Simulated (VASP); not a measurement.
# LuBRh3 (P1) in VASP: single point with PBE

Aim: the single point of LuBRh3 with PBE.

All numbers are computed with VASP 6.6.1; they aren't measurements. Logs are shortened: lines on timing, memory, paths and dates and some standing lists are left out, and cuts for length are marked.

### Step 1. The cell of the first run

The typed cell holds 5 atoms: a = 4.197 Å, b = 4.203 Å, c = 4.194 Å, α = 90.29°, β = 89.92°, γ = 90.02°.

### Step 2. Single point, PBE

POSCAR

```
LuBRh3
1.0
    4.1973400000     -0.0006720000      0.0030890000
   -0.0006720000      4.2027920000     -0.0106650000
    0.0030890000     -0.0106650000      4.1940290000
Rh B Lu
3 1 1
Direct
    0.9902050000      0.4757610000      0.5098830000
    0.5293640000      0.9959620000      0.5139780000
    0.5284520000      0.5020120000      0.9808280000
    0.5146590000      0.5270200000      0.5157910000
    0.9743990000      0.9215630000      0.0098870000
```

INCAR.step1

```
SYSTEM = LuBRh3
PREC = Accurate ; ENCUT = 520
EDIFF = 1E-7 ; ISMEAR = 0
SIGMA = 0.2934 ; LREAL = .FALSE.
LASPH = .TRUE. ; NELM = 100
ALGO = Fast ; ISIF = 2
LWAVE = .FALSE. ; LCHARG = .TRUE.
LMAXMIX = 4 ; GGA = PE
NBANDS = 44
```

KPOINTS.step1

```
Automatic mesh
0
Gamma
  4 4 4
  0 0.5 0
```

INCAR.step2

```
SYSTEM = LuBRh3
PREC = Accurate ; ENCUT = 520
EDIFF = 1E-7 ; ISMEAR = -5
SIGMA = 0.2934 ; LREAL = .FALSE.
LASPH = .TRUE. ; NELM = 100
ALGO = Fast ; ISIF = 2
LWAVE = .FALSE. ; LCHARG = .FALSE.
LMAXMIX = 4 ; GGA = PE
LORBIT = 10 ; NEDOS = 1001
ICHARG = 11
```

KPOINTS.step2

```
Automatic mesh
0
G
  6 6 6
  0 0 0
```

Potentials or basis: VASP PAW PBE potentials, release 64 (Rh_pv, B, Lu).

Command:

```console
cat potpaw_PBE.64/Rh_pv/POTCAR potpaw_PBE.64/B/POTCAR potpaw_PBE.64/Lu/POTCAR > POTCAR
cp INCAR.step1 INCAR
cp KPOINTS.step1 KPOINTS
mpirun -np 1 vasp_std > vasp.out
cp INCAR.step2 INCAR
cp KPOINTS.step2 KPOINTS
mpirun -np 1 vasp_std > vasp.out
```

OUTCAR:

```text
SYSTEM = LuBRh3
   PREC = Accurate
   ENCUT = 520
   EDIFF = 1E-7
   ISMEAR = -5
   LREAL = .FALSE.
   LASPH = .TRUE.
   NELM = 100
   ISIF = 2
   GGA = PE
   LORBIT = 10
   ICHARG = 11

 ion  position               nearest neighbor table
   1  0.990  0.476  0.510-   4 2.01   4 2.21   3 2.77   2 2.79   5 2.81   5 2.82   2 2.92   3 2.95
                             3 3.00   2 3.03   5 3.13   5 3.14   2 3.15   3 3.17
   2  0.529  0.996  0.514-   4 1.97   4 2.23   1 2.79   5 2.82   5 2.84   3 2.86   3 2.88   1 2.92
                             1 3.03   3 3.04   3 3.09   5 3.14   1 3.15   5 3.16
   3  0.528  0.502  0.981-   4 1.95   4 2.25   5 2.57   1 2.77   2 2.86   2 2.88   5 2.92   1 2.95
                             1 3.00   2 3.04   5 3.08   2 3.09   1 3.17   5 3.37
   4  0.515  0.527  0.516-   3 1.95   2 1.97   1 2.01   1 2.21   2 2.23   3 2.25
   5  0.974  0.922  0.010-   3 2.57   1 2.81   2 2.82   1 2.82   2 2.84   3 2.92   3 3.08   1 3.13
                             2 3.14   1 3.14   2 3.16   3 3.37

  LATTYP: Found a triclinic cell.
 ALAT       =     4.1940436976
 B/A-ratio  =     1.0020891265
 C/A-ratio  =     1.0007862324
 COS(alpha) =     0.0003218615
 COS(beta)  =     0.0014728671
 COS(gamma) =     0.0050805832

  Lattice vectors:

 A1 = (   0.0030890000,  -0.0106650000,   4.1940290000)
 A2 = (   0.0006720000,  -4.2027920000,   0.0106650000)
 A3 = (   4.1973400000,  -0.0006720000,   0.0030890000)

Analysis of symmetry for initial positions (statically):
=====================================================================
 Subroutine PRICEL returns:
 Original cell was already a primitive cell.

 Routine SETGRP: Setting up the symmetry group for a
 triclinic supercell.

 Subroutine GETGRP returns: Found  1 space group operations
 (whereof  1 operations were pure point group operations)
 out of a pool of  2 trial point group operations.

The static configuration has the point symmetry C_1 .

Analysis of symmetry for dynamics (positions and initial velocities):
=====================================================================
 Subroutine PRICEL returns:
 Original cell was already a primitive cell.

 Routine SETGRP: Setting up the symmetry group for a
 triclinic supercell.

 Subroutine GETGRP returns: Found  1 space group operations
 (whereof  1 operations were pure point group operations)
 out of a pool of  2 trial point group operations.

The dynamic configuration has the point symmetry C_1 .

 Subroutine INISYM returns: Found  1 space group operations
 (whereof  1 operations are pure point group operations),
 and found     1 'primitive' translations

----------------------------------------------------------------------------------------

                                     Primitive cell

  volume of cell :      73.9844

  direct lattice vectors                    reciprocal lattice vectors
     4.197340000 -0.000672000  0.003089000     0.238246262  0.000037649 -0.000175378
    -0.000672000  4.202792000 -0.010665000     0.000037649  0.237938608  0.000605027
     0.003089000 -0.010665000  4.194029000    -0.000175378  0.000605027  0.238435880

  length of vectors
     4.197341190  4.202805585  4.194043698     0.238246330  0.237939380  0.238436712

  position of ions in fractional coordinates (direct lattice)
     0.990205000  0.475761000  0.509883000
     0.529364000  0.995962000  0.513978000
     0.528452000  0.502012000  0.980828000
     0.514659000  0.527020000  0.515791000
     0.974399000  0.921563000  0.009887000

  ion indices of the primitive-cell ions
   primitive index   ion index
                 1           1
                 2           2
                 3           3
                 4           4
                 5           5

----------------------------------------------------------------------------------------

 KPOINTS: Automatic mesh

Automatic generation of k-mesh.
 Grid dimensions read from file:
 generate k-points for:    6    6    6

 Generating k-lattice:

  Cartesian coordinates                     Fractional coordinates (reciprocal lattice)
     0.039707710  0.000006275 -0.000029230     0.166666667  0.000000000  0.000000000
     0.000006275  0.039656435  0.000100838    -0.000000000  0.166666667 -0.000000000
    -0.000029230  0.000100838  0.039739313     0.000000000  0.000000000  0.166666667

  Length of vectors
     0.039707722  0.039656563  0.039739452

  Shift w.r.t. Gamma in fractional coordinates (k-lattice)
     0.000000000  0.000000000  0.000000000

 TETIRR: Found    648 inequivalent tetrahedra from     1296

 Subroutine IBZKPT returns following result:
 ===========================================

 Found    112 irreducible k-points:

 Following reciprocal coordinates:
            Coordinates               Weight
  0.000000  0.000000  0.000000      1.000000
  0.166667  0.000000  0.000000      2.000000
  0.333333  0.000000  0.000000      2.000000
  0.500000  0.000000  0.000000      1.000000
  0.000000  0.166667  0.000000      2.000000
  0.166667  0.166667 -0.000000      2.000000
[... 16 lines left out ...]
  0.333333 -0.000000  0.166667      2.000000
  0.500000  0.000000  0.166667      2.000000
 [... further k-points ...]
   k-points           NKPTS =    112   k-points in BZ     NKDIM =    112   number of bands    NBANDS=     43
   number of dos      NEDOS =   1001   number of ions     NIONS =      5
   total plane-waves  NPLWV =  32768
   dimension x,y,z NGX =    32 NGY =   32 NGZ =   32
   dimension x,y,z NGXF=    64 NGYF=   64 NGZF=   64
   ions per type =               3   1   1
   NGX,Y,Z   is equivalent  to a cutoff of  12.67, 12.66, 12.68 a.u.
   NGXF,Y,Z  is equivalent  to a cutoff of  25.35, 25.32, 25.37 a.u.
 SYSTEM =  LuBRh3
   PREC   = accura    normal or accurate (medium, high low for compatibility)
   ISTART =      0    job   : 0-new  1-cont  2-samecut
   ICHARG =     11    charge: 1-file 2-atom 10-const
   ISPIN  =      1    spin polarized calculation?
   LNONCOLLINEAR =      F non collinear calculations
   LSORBIT =      F    spin-orbit coupling
   LASPH  =      T    aspherical Exc in radial PAW
   ENCUT  =  520.0 eV  38.22 Ry    6.18 a.u.   7.80  7.81  7.80*2*pi/ulx,y,z
   NELM   =    100;   NELMIN=  2; NELMDL=  0     # of ELM steps
   EDIFF  = 0.1E-06   stopping-criterion for ELM
   LREAL  =      F    real-space projection
   EDIFFG = 0.1E-05   stopping-criterion for IOM
   NSW    =      0    number of steps for IOM
   IBRION =     -1    ionic relax: 0-MD 1-quasi-New 2-CG
   NFREE  =      0    steps in history (QN), initial steepest desc. (CG)
   ISIF   =      2    stress and relaxation
   ISYM   =      2    0-nonsym 1-usesym 2-fastsym
   POTIM  = 0.5000    time-step for ionic-motion
   TEBEG  =    0.0;   TEEND  =   0.0 temperature during run
   PSTRESS=    0.0 pullay stress
   NELECT =      73.0000    total number of electrons
   NUPDOWN=      -1.0000    fix difference up-down
   EMIN   =  10.00;   EMAX   =-10.00  energy-range for DOS
   EFERMI =   0.00;   METHOD = LEGACY
   ISMEAR =    -5;   SIGMA  =   0.29  broadening in eV -4-tet -1-fermi 0-gaus
   EFERMI_NEDOS =   21; number of points for ismear=-14 and -15
   IALGO  =     68    algorithm
   IMIX   =      4    mixing-type and parameters
     AMIX     =   0.40;   BMIX     =  1.00
     AMIX_MAG =   1.60;   BMIX_MAG =  1.00
  volume/ion in A,a.u.               =      14.80        99.85
  Fermi-wavevector in a.u.,A,eV,Ry     =   1.629805  3.079885 36.140670  2.656264
  Thomas-Fermi vector in A             =   2.722211
   LORBIT       =     10    0 simple, 1 ext, 2 COOP (PROOUT), +10 PAW based schemes
   GGA     = PE    functional components
   LHFCALC =     F    Hartree Fock is set to
   AEXX    =    0.0000 exact exchange contribution
   IVDW    =     0    specifies the selected vdW correction
   LEPSILON=     F    determine dielectric tensor
   LRPA    =     F    only Hartree local field effects (RPA)
 non-spin polarized calculation
 RMM-DIIS sequential band-by-band and
 Fermi weights with tetrahedron method with Bloechl corrections
  energy-cutoff  :      520.00
  volume of cell :       73.98
 maximum number of plane-waves:      2010

 number of electron      73.0000000 magnetization

 Free energy of the ion-electron system (eV)
  ---------------------------------------------------
  ext. energy  EPLUGINS =         0.00000000
  ---------------------------------------------------
  free energy    TOTEN  =       -35.99269460 eV

  energy without entropy =      -35.99269460  energy(sigma->0) =      -35.99269460

 E-fermi :   7.5765     XC(G=0): -12.8291

 val. band max:        7.6630596558   @ k =   0.5000   0.5000   0.5000
 cond. band min:       7.5664870995   @ k =   0.3333  -0.3333   0.1667
 fundamental gap:     -0.0965725563
 Fermi energy:         7.5765233836

 k-point     1 :       0.0000    0.0000    0.0000
  band No.  band energies     occupation
      1     -47.6092      2.00000
      2     -38.8035      2.00000
      3     -38.7447      2.00000
      4     -38.7311      2.00000
      5     -38.3328      2.00000
      6     -38.2792      2.00000
[... 35 lines left out ...]
     42      13.5335      0.00000
     43      13.7385      0.00000

 k-point     2 :       0.1667    0.0000    0.0000
  band No.  band energies     occupation
      1     -47.6092      2.00000
      2     -38.8037      2.00000
      3     -38.7440      2.00000
      4     -38.7221      2.00000
      5     -38.3363      2.00000
      6     -38.2836      2.00000
[... 1004 lines left out ...]
 k-point    24 :       0.5000    0.0000    0.1667
  band No.  band energies     occupation
      1     -47.6092      2.00000
      2     -38.8191      2.00000
      3     -38.7344      2.00000
      4     -38.6802      2.00000
      5     -38.3629      2.00000
      6     -38.2972      2.00000
[... 35 lines left out ...]
     42      12.1145      0.00000
     43      12.3886      0.00000

 [... further k-points ...]

------------------------ aborting loop because EDIFF is reached ----------------------------------------

  FORCE on cell =-STRESS in cart. coord.  units (eV):
  Direction    XX          YY          ZZ          XY          YZ          ZX
  --------------------------------------------------------------------------------------
  -------------------------------------------------------------------------------------
  Total       -6.7822506     -6.5991228     -6.6421387      1.4102829      0.1591936     -0.4110005
  in kB     -146.8736842   -142.9079412   -143.8394770     30.5405171      3.4474317     -8.9004603
  external PRESSURE =    -144.5403675 kB  Pullay stress =       0.0000000 kB

 VOLUME and BASIS-vectors are now :
 -----------------------------------------------------------------------------
  energy-cutoff  :      520.00
  volume of cell :       73.98
      direct lattice vectors                 reciprocal lattice vectors
     4.197340000 -0.000672000  0.003089000     0.238246262  0.000037649 -0.000175378
    -0.000672000  4.202792000 -0.010665000     0.000037649  0.237938608  0.000605027
     0.003089000 -0.010665000  4.194029000    -0.000175378  0.000605027  0.238435880

 POSITION                                       TOTAL-FORCE (eV/Angst)
 -----------------------------------------------------------------------------------
      4.15748      1.99342      2.13645         2.023417     -0.457865     -0.434439
      2.22284      4.17998      2.14665        -1.058878      1.100799     -0.459182
      2.22079      2.09904      4.10990        -1.468290     -1.590813      2.456856
      2.16144      2.20911      2.15921        -1.203319     -1.180552     -1.645027
      4.08930      3.87238      0.03465         1.707069      2.128431      0.081792
 -----------------------------------------------------------------------------------
    total drift:                               -0.006592     -0.014223     -0.002678

  FREE ENERGIE OF THE ION-ELECTRON SYSTEM (eV)
  ---------------------------------------------------
  free  energy   TOTEN  =       -35.9926946039 eV

  energy  without entropy=      -35.9926946039  energy(sigma->0) =      -35.99269460

 total charge

# of ion       s       p       d       f       tot
--------------------------------------------------
    1        0.377   6.273   7.267   0.000  13.917
    2        0.375   6.272   7.273   0.000  13.920
    3        0.383   6.283   7.303   0.000  13.969
    4        0.762   1.167   0.000   0.000   1.929
    5        2.320   6.097   0.884  14.020  23.320
--------------------------------------------------
tot          4.216  26.093  22.728  14.020  67.056
```

Run time: 11 min. Hardware: 1 thread of Intel Xeon Platinum 8488C (Sapphire Rapids), shared host; peak memory 0.43 GiB.

Results:

```yaml
Valence_electrons_inside_the_program's_atomic_spheres: Rh 13.92, 13.97 (each value once); B 1.93; Lu 23.32
```

Caveat: the k points lie up to 0.37 Å⁻¹ apart; so wide a smearing shifts energies and pressures; spin-orbit coupling is left out, which moves the levels of the heavy elements.
